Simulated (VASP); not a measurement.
# InHIF: constrained RPA: how the levels kept from screening move one pair's Coulomb integrals

InHIF, molecule in box, 4 atoms in the cell. PBE, constrained RPA for the effective Coulomb interaction; PAW potentials F_GW, In_d_GW, I_GW, H_GW (PBE set).

Room added around the molecule (Å): 8; Target states: HOMO and LUMO; Empty bands asked for: 383; Cutoff of the response function (eV): 80.

## Input

INCAR.step1:
```
SYSTEM = InHIF
ENCUT = 490
PREC = Accurate
ISMEAR = -1
SIGMA = 0.02
LASPH = .True.
EDIFF = 1E-7
GGA = PE
ALGO = Normal
NELM = 150
LWAVE = .True.
LCHARG = .False.
```

INCAR.step2, as INCAR.step1 but for:
```
- NELM = 150
+ NELM = 40
+ NELMIN = 12
+ NBANDS = 397
+ LOPTICS = .True.
```

INCAR.step3:
```
SYSTEM = InHIF
ENCUT = 490
PREC = Accurate
ISMEAR = -1
SIGMA = 0.02
LASPH = .True.
GGA = PE
ALGO = CRPA
NBANDS = 400
ENCUTGW = 80
PRECFOCK = Fast
LOCALIZED_BASIS = BLOCH
LWAVE = .False.
LCHARG = .False.
NTARGET_STATES = 14 15
```

INCAR.step4, as INCAR.step3 but for:
```
+ NCRPA_BANDS = 14 15
```

INCAR.step5 to INCAR.step6 change the same tag again: NCRPA_BANDS = 13 14 15 16, 12 13 14 15 16 17.

KPOINTS:
```
k-points
0
Gamma
  1 1 1
```

POSCAR:
```
InHIF
1.0
   11.5600000000      0.0000000000      0.0000000000
    0.0000000000     10.6700000000      0.0000000000
    0.0000000000      0.0000000000     10.3400000000
F In I H
1 1 1 1
Direct
    0.3458131500      0.4911105900      0.6133704100
    0.4829065700      0.5186269900      0.5081576400
    0.6541868500      0.3747844400      0.5856334600
    0.4764273300      0.6252155600      0.3866295900
```

Commands (each step's output is kept before the next begins):
```
cat potpaw_PBE.64/F_GW/POTCAR potpaw_PBE.64/In_d_GW/POTCAR potpaw_PBE.64/I_GW/POTCAR potpaw_PBE.64/H_GW/POTCAR > POTCAR
cp INCAR.step1 INCAR
mpirun -np 4 vasp_std > vasp.out
cp INCAR.step2 INCAR
mpirun -np 4 vasp_std > vasp.out
cp INCAR.step3 INCAR
mpirun -np 4 vasp_std > vasp.out
rm WFULL*.tmp
cp INCAR.step4 INCAR
mpirun -np 4 vasp_std > vasp.out
rm WFULL*.tmp
cp INCAR.step5 INCAR
mpirun -np 4 vasp_std > vasp.out
rm WFULL*.tmp
cp INCAR.step6 INCAR
mpirun -np 4 vasp_std > vasp.out
```

## Result

- Smallest screened Coulomb mean in the table (eV): 6.00
- Largest (eV): 6.14

The same integrals with different levels kept from screening:

| Transitions left out of the screening | Number of target states | Screened Coulomb mean (eV) | Screened exchange between states (eV) | Bare exchange between states (eV) |
|---|---|---|---|---|
| nothing | 2 | 6.00 | 0.14 | 0.24 |
| HOMO and LUMO (bands 14 to 15) | 2 | 6.01 | 0.15 | 0.24 |
| HOMO-1 to LUMO+1 (bands 13 to 16) | 2 | 6.04 | 0.16 | 0.24 |
| HOMO-2 to LUMO+2 (bands 12 to 17) | 2 | 6.14 | 0.16 | 0.24 |

Target levels:

| Band | Energy (eV) | Occupation |
|---|---|---|
| 14 | -6.26 | 1.00 |
| 15 | -2.25 | 0.00 |

VASP 6.6.1 took 341 s on 4 cores (Intel Xeon Platinum 8375C @ 2.90GHz (Ice Lake)), a shared host.
